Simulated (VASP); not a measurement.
Calculation: PBE GGA, VASP's PBE PAW potentials (set 64) (plane waves; VASP).

VASP ran on this input.

**INCAR**
```
EDIFFG = -0.02   # ionic stop
LWAVE = .FALSE.
PSTRESS = 450   # kbar
LASPH = .TRUE.
NSW = 40
EDIFF = 1E-6
PREC = Accurate
NELM = 100
GGA = PE
SYSTEM = Ca
LCHARG = .FALSE.
ALGO = Normal
IBRION = 2
LREAL = .FALSE.
SIGMA = 0.1   # width (eV)
ISIF = 3   # ions, shape and volume
ENCUT = 500   # plane-wave cut-off (eV)
ISMEAR = 1   # Methfessel-Paxton
```

File POSCAR:
```
Ca
1
    0.0000000000     2.2236037297     2.2236037297
    2.2236037297    -0.0000000000     2.2236037297
    2.2236037297     2.2236037297     0.0000000000
Ca
1
Direct
  0.0000000000   0.0000000000   0.0000000000
```

### KPOINTS
```
Regular mesh
0
G
14 14 14
0 0 0
```

POTCAR, in this order: Ca_sv (PBE.64 set). Program: vasp_std.

Energy and stress use the plane-wave basis of the starting cell.

Q: Estimate the energy per atom (σ→0), volume per atom, band gap (on the k-mesh).

A: 
```
Property                                                     Value
------------------------  ----------------------------------------
energy per atom (σ→0)                                0.065 eV/atom
band gap (on the k-mesh)  none (metal, semimetal or under 0.01 eV)
volume per atom                                      18.71 Å³/atom
```

**OSZICAR**
```
...
DAV:   1     0.610692425028E-01    0.32291E-01   -0.12032E-01  2185   0.418E+00    0.439E-01
DAV:   2     0.648735584302E-01    0.38043E-02   -0.99559E-03  1977   0.117E+00    0.172E-01
DAV:   3     0.654398757080E-01    0.56632E-03   -0.42577E-03  2470   0.584E-01    0.495E-02
DAV:   4     0.653702632289E-01   -0.69612E-04   -0.13630E-04  1989   0.129E-01    0.326E-02
DAV:   5     0.652472522785E-01   -0.12301E-03   -0.25535E-04  2685   0.700E-02    0.154E-02
DAV:   6     0.652436014645E-01   -0.36508E-05   -0.68252E-06  2696   0.202E-02    0.354E-03
DAV:   7     0.652433174764E-01   -0.28399E-06   -0.24478E-06  1776   0.657E-03
   4 F= 0.53192458E+01 E0= 0.53186664E+01  d E =-.162055E+00
```

The compound is Ca in the fcc structure. This run relaxes it under an external pressure of 45 GPa, where real calcium is no longer fcc, so the cell is hypothetical there. F and E0 in the log's last line include the pressure–volume term; the energy in the table doesn't. Symmetry was kept, so distortions that lower it aren't found.
